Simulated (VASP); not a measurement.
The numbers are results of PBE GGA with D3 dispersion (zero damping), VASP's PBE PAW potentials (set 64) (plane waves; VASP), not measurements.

VASP input:

File POSCAR:
```
Na2S
4.6449580
  0.0000000000   0.7071067688   0.7071067688
  0.7071067688   0.0000000000   0.7071067688
  0.7071067688   0.7071067688   0.0000000000
Na S
2 1
Cartesian
  0.3535533844   0.3535533844   0.3535533844
  1.0606601532   1.0606601532   1.0606601532
  0.0000000000   0.7071067688   0.7071067688
```

**INCAR**
```
GGA = PE
EDIFF = 1E-7   ! SCF stop (eV)
LREAL = .FALSE.
SYSTEM = Na2S
ISMEAR = 0   ! Gaussian
LCHARG = .FALSE.
ENCUT = 520   ! plane-wave cut-off (eV)
IVDW = 11   ! D3, zero damping
LASPH = .TRUE.   ! aspherical one-centre terms
NELM = 100
PREC = Accurate
LWAVE = .FALSE.
ALGO = Normal   ! blocked Davidson
SIGMA = 0.05   ! width (eV)
ISIF = 2   ! forces and stress, cell fixed
```

### KPOINTS
```
Automatic mesh
0
Gamma
6 6 6
```

POTCAR, in this order: Na_pv S (PBE.64 set). Program: vasp_std.

The run wrote:

File OSZICAR:
```
       N       E                     dE             d eps       ncg     rms          rms(c)
DAV:   1     0.141032675754E+03    0.14103E+03   -0.10515E+04   448   0.144E+03
DAV:   2     0.146562464169E+01   -0.13957E+03   -0.13639E+03   478   0.356E+02
DAV:   3    -0.106004294142E+02   -0.12066E+02   -0.11990E+02   574   0.998E+01
DAV:   4    -0.108253987766E+02   -0.22497E+00   -0.22483E+00   502   0.146E+01
DAV:   5    -0.108300720729E+02   -0.46733E-02   -0.46730E-02   592   0.216E+00    0.369E+00
DAV:   6    -0.100175118603E+02    0.81256E+00   -0.18128E+00   518   0.665E+00    0.295E+00
DAV:   7    -0.996523902107E+01    0.52273E-01   -0.23489E-01   492   0.243E+00    0.193E+00
DAV:   8    -0.997434818491E+01   -0.91092E-02   -0.18106E-02   454   0.128E+00    0.586E-01
DAV:   9    -0.997432248904E+01    0.25696E-04   -0.27709E-04   586   0.156E-01    0.527E-01
DAV:  10    -0.997619931096E+01   -0.18768E-02   -0.67214E-03   448   0.490E-01    0.290E-01
DAV:  11    -0.997615046701E+01    0.48844E-04   -0.38506E-04   484   0.130E-01    0.143E-01
DAV:  12    -0.997616659628E+01   -0.16129E-04   -0.29378E-04   460   0.109E-01    0.106E-01
DAV:  13    -0.997616774265E+01   -0.11464E-05   -0.12250E-05   484   0.255E-02    0.488E-02
DAV:  14    -0.997616401562E+01    0.37270E-05   -0.12766E-05   472   0.207E-02    0.678E-03
DAV:  15    -0.997616397420E+01    0.41425E-07   -0.17730E-06   532   0.678E-03    0.499E-03
DAV:  16    -0.997616393469E+01    0.39501E-07   -0.64245E-08   392   0.178E-03
   1 F= -.10561402E+02 E0= -.10561402E+02  d E =-.164529E-16
```

**OUTCAR**
```
------------------------ aborting loop because EDIFF is reached ----------------------------------------
 Edisp (eV)   -0.58524
  FORCE on cell =-STRESS in cart. coord.  units (eV):
  Direction    XX          YY          ZZ          XY          YZ          ZX
  --------------------------------------------------------------------------------------
  Total      -0.61847    -0.61847    -0.61847     0.00000     0.00000    -0.00000
  in kB     -13.98302   -13.98302   -13.98302     0.00000     0.00000    -0.00000
  external pressure =      -13.98 kB  Pullay stress =        0.00 kB
  volume of cell :       70.86
      direct lattice vectors                 reciprocal lattice vectors
     0.000000000  3.284481243  3.284481243    -0.152231041  0.152231041  0.152231041
     3.284481243  0.000000000  3.284481243     0.152231041 -0.152231041  0.152231041
     3.284481243  3.284481243  0.000000000     0.152231041  0.152231041 -0.152231041
 POSITION                                       TOTAL-FORCE (eV/Angst)
 -----------------------------------------------------------------------------------
      1.64224      1.64224      1.64224         0.000000      0.000000      0.000000
      4.92672      4.92672      4.92672        -0.000000     -0.000000     -0.000000
      0.00000      0.00000      0.00000         0.000000      0.000000      0.000000
 -----------------------------------------------------------------------------------
    total drift:                                0.000000      0.000000      0.000000
  FREE ENERGIE OF THE ION-ELECTRON SYSTEM (eV)
  ---------------------------------------------------
  free  energy   TOTEN  =       -10.5614018974 eV

  energy  without entropy=      -10.5614018974  energy(sigma->0) =      -10.56140190
```
(Selected blocks of OUTCAR.)

OUTCAR:
```
 val. band max:        0.1348644177   @ k =   0.0000   0.0000   0.0000

 cond. band min:       2.5783390826   @ k =   0.0000   0.0000   0.0000


 Fermi energy:         0.4123669481

 k-point     1 :       0.0000    0.0000    0.0000
  band No.  band energies     occupation
      1     -22.1347      2.00000
      2     -22.1347      2.00000
      3     -22.1347      2.00000
      4     -22.0833      2.00000
      5     -22.0833      2.00000
      6     -22.0833      2.00000
      7      -9.9895      2.00000
      8       0.1349      2.00000
      9       0.1349      2.00000
     10       0.1349      2.00000
     11       2.5783      0.00000
     12       7.8328      0.00000
     13       7.8328      0.00000
     14       7.8328      0.00000

 k-point     2 :       0.1667    0.0000    0.0000
  band No.  band energies     occupation
      1     -22.1325      2.00000
      2     -22.1315      2.00000
      3     -22.1315      2.00000
      4     -22.0885      2.00000
      5     -22.0870      2.00000
      6     -22.0870      2.00000
      7      -9.9322      2.00000
      8      -0.4411      2.00000
      9       0.1006      2.00000
     10       0.1006      2.00000
     11       3.3347      0.00000
     12       7.4546      0.00000
     13       7.9325      0.00000
     14       7.9325      0.00000

 k-point     3 :       0.3333    0.0000    0.0000
  band No.  band energies     occupation
      1     -22.1259      2.00000
      2     -22.1225      2.00000
      3     -22.1225      2.00000
      4     -22.1008      2.00000
      5     -22.0968      2.00000
      6     -22.0968      2.00000
      7      -9.8138      2.00000
      8      -1.1912      2.00000
      9       0.0352      2.00000
     10       0.0352      2.00000
     11       4.4265      0.00000
     12       6.8322      0.00000
     13       7.5002      0.00000
     14       7.5002      0.00000

 k-point     4 :       0.5000    0.0000    0.0000
  band No.  band energies     occupation
...
```

The compound is Na2S in the antifluorite structure. This cell is one point of a volume scan, at 1.06 of the reference volume.
